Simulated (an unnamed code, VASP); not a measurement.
# Cross-check of Al11InGa16N28 (GaN/AlInN (0001) stack, 2 of 24 barrier cations In) between VASP and the unnamed code, part 2 of 2

Wanted: the spread between two codes on one cell, functional and k mesh. Of the first pair: The structure shown is the start of the unnamed-code relaxation below; VASP solves that cell, so the two are compared at the walk's first step.

VASP 6.6.1 and the unnamed code.

So far: Set-up; the unnamed code: relaxation, PBE.

### 3. VASP: single point, PBE, start cell, pair 1

Level of this step: PBE; plane waves and PAW (Ga_d, N, Al, In_d) (VASP).

The same cell, functional, mesh and smearing now go to VASP, with its own data sets.

Lines of VASP's logs that name or quote its potential files are left out.

The input, INCAR:

```
SYSTEM = Al11InGa16N28
PREC = Accurate
ENCUT = 520
EDIFF = 1E-06
NELM = 120
ISMEAR = -1
SIGMA = 0.025
LREAL = Auto
ALGO = Normal
GGA = PE
NBANDS = 480
LORBIT = 11
LWAVE = .FALSE.
LCHARG = .FALSE.
ISIF = 2
LASPH = .TRUE.
GGA_COMPAT = .FALSE.
EFERMI = MIDGAP
KPAR = 4
```

The input, POSCAR:

```
Al11InGa16N28
1.0
    6.4400000000      0.0000000000      0.0000000000
   -3.2200000000      5.5772000000      0.0000000000
    0.0000000000      0.0000000000     35.9600000000
Ga N Al In
32 56 22 2
Direct
    0.1696336883      0.3316897368      0.0175806452
    0.0030463048      0.9979559636      0.0907897664
    0.1654043392      0.3322993617      0.1639905451
    0.0008820940      0.0015778527      0.2359093437
    0.1678580538      0.3314925052      0.3091796440
    0.9978627168      0.9989241914      0.3817992214
    0.1643902648      0.3339668651      0.4556395996
    0.0005379979      0.0045542566      0.5278309232
    0.1672878998      0.8336441225      0.0175194661
    0.0030460531      0.5005020440      0.0905005562
    0.1659159920      0.8334468909      0.1632591769
    0.0017450964      0.5015957828      0.2359204672
    0.1660933624      0.8334289608      0.3086596218
    0.9990413342      0.4964677616      0.3820800890
    0.1655586298      0.8312414832      0.4554810901
    0.0042460386      0.5009144374      0.5273109010
    0.6692233051      0.3282292190      0.0175305895
    0.4998038832      0.9993903751      0.0912096774
    0.6641251749      0.3341820268      0.1637208009
    0.5016270904      0.0006454852      0.2364905451
    0.6725988508      0.3363157140      0.3095105673
    0.5032863983      0.0028150326      0.3819187987
    0.6611972859      0.3286057520      0.4542602892
    0.4974371509      0.9963960410      0.5282703003
    0.6627633147      0.8385390519      0.0179505006
    0.5001779673      0.4983683569      0.0907007786
    0.6685939270      0.8365667360      0.1636290323
    0.5040119254      0.5041418633      0.2366907675
    0.6649741561      0.8366563867      0.3091295884
    0.5014545713      0.5024743599      0.3821190211
[... 76 atom lines left out ...]
    0.4990986884      0.4981352650      0.6687791991
    0.6690029615      0.8315462956      0.7393103448
    0.4971419940      0.4976690813      0.8075111235
    0.5025309768      0.5030122642      0.9461902113
    0.1665914651      0.3366922470      0.7382591769
    0.6693957597      0.8359033207      0.8767908788
```

The input, KPOINTS:

```
Automatic mesh
0
Gamma
3 3 1
0 0 0
```

PAW data sets: Ga_d, N, Al and In_d (PBE family, release 64).

Run with:

```sh
mpirun -np 16 vasp_std
```

Numbers of over 12 decimals in the logs are rounded to 6 here.

The program printed:

```text
[banner, memory and clock lines left out]
running   16 mpi-ranks, on    1 nodes
[...]
|                                                                             |
|           W    W    AA    RRRRR   N    N  II  N    N   GGGG   !!!           |
|           W    W   A  A   R    R  NN   N  II  NN   N  G    G  !!!           |
|           W    W  A    A  R    R  N N  N  II  N N  N  G       !!!           |
|           W WW W  AAAAAA  RRRRR   N  N N  II  N  N N  G  GGG   !            |
|           WW  WW  A    A  R   R   N   NN  II  N   NN  G    G                |
|           W    W  A    A  R    R  N    N  II  N    N   GGGG   !!!           |
|                                                                             |
|     For optimal performance we recommend to set                             |
|       NCORE = 2 up to number-of-cores-per-socket                            |
|     NCORE specifies how many cores store one orbital (NPAR=cpu/NCORE).      |
|     This setting can greatly improve the performance of VASP for DFT.       |
|     The default, NCORE=1 might be grossly inefficient on modern             |
|     multi-core architectures or massively parallel machines. Do your        |
|     Unfortunately you need to use the default for GW and RPA                |
|     calculations (for HF NCORE is supported but not extensively tested      |
|     yet).                                                                   |
|                                                                             |

 LDA part: xc-table for (Slater+PW92), standard interpolation
 POSCAR, INCAR and KPOINTS ok, starting setup
[...]
entering main loop
       N       E                     dE             d eps       ncg     rms          rms(c)
DAV:   1     0.138636945030E+05    0.13864E+05   -0.27547E+05  4800   0.259E+03
DAV:   2     0.308933674816E+04   -0.10774E+05   -0.10201E+05  4800   0.768E+02
DAV:   3    -0.312282840748E+03   -0.34016E+04   -0.31517E+04  6064   0.296E+02
DAV:   4    -0.811519880543E+03   -0.49924E+03   -0.48894E+03  6264   0.116E+02
[...]
DAV:  17    -0.732214649273E+03   -0.14575E-04   -0.21235E-04  7344   0.445E-02    0.138E-02
DAV:  18    -0.732214657363E+03   -0.80900E-05   -0.71076E-05  5632   0.223E-02    0.175E-02
DAV:  19    -0.732214656427E+03    0.93643E-06   -0.28734E-06  4176   0.291E-02
   1 F= -.73221466E+03 E0= -.73221466E+03  d E =-.587051E-14
```

Parts of OUTCAR (step 3):

```text
  FREE ENERGIE OF THE ION-ELECTRON SYSTEM (eV)
  ---------------------------------------------------
  free  energy   TOTEN  =      -732.2146564266 eV

  energy  without entropy=     -732.2146564266  energy(sigma->0) =     -732.21465643
```

The run ends at a pressure of -0.29 GPa, with forces up to 6.0 eV/Å.

### 4. Comparison

Known differences besides the potentials themselves: the cutoff is 420 eV in the unnamed code and 520 eV in VASP (PREC = Accurate, projectors in real space). Total energies have different zeros and are not compared.

Forces on 10 of the 112 atoms, those with the largest forces and the largest differences (eV/Å; atoms numbered as in POSCAR):

```
 atom        unnamed x, y, z            VASP x, y, z
  N40   0.133, 0.104, -0.353    0.134, 0.105, -0.332
  N43   0.055, -0.153, 5.644    0.055, -0.153, 5.640
  N44   5.014, 3.061, -1.393    5.008, 3.055, -1.391
  N54   -0.139, 0.038, 0.381    -0.140, 0.038, 0.401
  N56  -4.191, 2.233, -1.747   -4.197, 2.235, -1.753
  N72  -3.993, 2.694, -1.791   -4.000, 2.698, -1.797
  N84   4.082, 1.902, -1.305    4.092, 1.909, -1.311
  N86  0.189, -4.491, -1.133   0.189, -4.503, -1.137
  N87   -0.264, 0.163, 4.527    -0.265, 0.162, 4.540
In112  -0.776, -0.672, 0.011  -0.752, -0.649, -0.012
```

The forces differ by 4.8 meV/Å r.m.s., which is 0.6 % of the r.m.s. force of 0.835 eV/Å (both taken over all components).

### 5. The unnamed code: relaxation, PBE

This run makes the geometry at which the two programs are then compared. The cell compared in this pair holds 1297.24 Å³, against 1291.58 Å³ for the pair before.

The structure compared here is the end of the unnamed-code relaxation.

This is the run of step 2 again, met here at its other cell.

### 6. VASP: single point, PBE, cell relaxed in part, pair 2

The same cell, functional, mesh and smearing now go to VASP, with its own data sets.

INCAR, as its differences from that of step 3:

```diff
@@ -2,3 +2,3 @@
 PREC = Accurate
-ENCUT = 520
+ENCUT = 600
 EDIFF = 1E-06
```

The input, POSCAR:

```
Al11InGa16N28
1.0
    6.4400000000      0.0000000000      0.0000000000
   -3.2200000000      5.5772000000      0.0000000000
    0.0000000000      0.0000000000     36.1176510000
Ga N Al In
32 56 22 2
Direct
    0.1668900000      0.3335800000      0.0196400000
    0.9999900000      0.9996100000      0.0918400000
    0.1672600000      0.3332600000      0.1644300000
    0.0003700000      0.0001100000      0.2369500000
    0.1669500000      0.3335300000      0.3094600000
    0.0002000000      0.0003100000      0.3819800000
    0.1667600000      0.3337300000      0.4545000000
    0.0001300000      0.0007700000      0.5271600000
    0.1666800000      0.8321000000      0.0196400000
    0.0005600000      0.4998900000      0.0921700000
    0.1672600000      0.8335400000      0.1644200000
    0.0003700000      0.5001300000      0.2369200000
    0.1669400000      0.8335100000      0.3094600000
    0.0002000000      0.5002800000      0.3819800000
    0.1665800000      0.8336100000      0.4545100000
    0.0001400000      0.5003500000      0.5271900000
    0.6683800000      0.3337600000      0.0196500000
    0.5008500000      0.9996100000      0.0918000000
    0.6669200000      0.3332400000      0.1644200000
    0.5003700000      0.0001300000      0.2369500000
    0.6669800000      0.3335500000      0.3094600000
    0.5001700000      0.0003100000      0.3820000000
    0.6668600000      0.3338900000      0.4545000000
    0.5000000000      0.0004600000      0.5269100000
    0.6674300000      0.8330300000      0.0187800000
    0.5008500000      0.5004600000      0.0918300000
    0.6671400000      0.8333500000      0.1644300000
    0.5004000000      0.5001400000      0.2369600000
    0.6669300000      0.8335500000      0.3094700000
    0.5001800000      0.5003000000      0.3819800000
[... 76 atom lines left out ...]
    0.5045300000      0.5031300000      0.6662000000
    0.6677700000      0.8326700000      0.7370400000
    0.5013800000      0.4977800000      0.8076800000
    0.4984700000      0.4957400000      0.9489000000
    0.1658000000      0.3346200000      0.7366700000
    0.6658500000      0.8346700000      0.8782500000
```

KPOINTS is that of step 3.

Run with:

```sh
mpirun -np 16 vasp_std
```

The program printed:

```text
[banner, memory and clock lines left out]
running   16 mpi-ranks, on    1 nodes
[...]
[... a notice as in an earlier step ...]

 LDA part: xc-table for (Slater+PW92), standard interpolation
 POSCAR, INCAR and KPOINTS ok, starting setup
[...]
entering main loop
       N       E                     dE             d eps       ncg     rms          rms(c)
DAV:   1     0.149245049198E+05    0.14925E+05   -0.29764E+05  4800   0.282E+03
DAV:   2     0.335676070918E+04   -0.11568E+05   -0.10934E+05  4800   0.843E+02
DAV:   3    -0.257475367296E+03   -0.36142E+04   -0.33516E+04  6032   0.320E+02
DAV:   4    -0.804840169926E+03   -0.54736E+03   -0.53473E+03  6120   0.125E+02
[...]
DAV:  17    -0.736238430358E+03   -0.13411E-04   -0.16891E-04  6216   0.362E-02    0.193E-02
DAV:  18    -0.736238433447E+03   -0.30889E-05   -0.44146E-05  6584   0.333E-02    0.153E-02
DAV:  19    -0.736238432786E+03    0.66069E-06   -0.88904E-06  5056   0.230E-02
   1 F= -.73623843E+03 E0= -.73623843E+03  d E =-.115112E-15
```

Hardware: 16 MPI ranks of AMD EPYC 9R45 (Zen 5), shared host.

OUTCAR, selected parts (step 6):

```text
  FREE ENERGIE OF THE ION-ELECTRON SYSTEM (eV)
  ---------------------------------------------------
  free  energy   TOTEN  =      -736.2384327863 eV

  energy  without entropy=     -736.2384327863  energy(sigma->0) =     -736.23843279
```

The run ends at a pressure of -2.17 GPa, with forces up to 0.034 eV/Å.

### 7. Differences

What differs besides the data sets and the points named for the pairs above, as far as they apply: the cutoff is 420 eV in the unnamed code and 600 eV in VASP (PREC = Accurate, projectors in real space). Total energies have different zeros and are not compared.

The two programs side by side:

```
              quantity  unnamed  VASP  difference
        pressure (GPa)   -2.00  -2.17       +0.17
gap on the k mesh (eV)   1.834  1.836      -0.002
```

The largest component of a force difference here is 23 meV/Å. A gap on the mesh is an upper bound, since the band edges may lie between its points.

### 8. Summary of results

| Quantity | Value |
| --- | --- |
| r.m.s. force difference (single point, PBE, start cell, pair 1) | 0.58 % of the r.m.s. force |
| difference in gap on the k mesh (single point, PBE, cell relaxed in part, pair 2) | -0.0016 eV |

What this shows: The r.m.s. force difference is 0.58 % of the r.m.s. force (single point, PBE, start cell, pair 1), within the 3 % picked in this series as the mark of a large difference. Such differences can come from data sets, numerical settings and the points named under the comparisons, not from the functional's error against experiment.

[Lines on the potential files, build, host, timing and source positions are cut from VASP's logs without a mark.]

[Logs are printed without paths, hosts, clocks, repeated set-up lines and the standing remarks that a program may print on its own settings, such as how far it seeks lower states.]

[Hosts, paths, dates, database ids (printed as entryN), source tags and the programs' standing remarks are cut or masked in the printed files.]

[VASP runs that did not converge can be left out without a line of their own.]
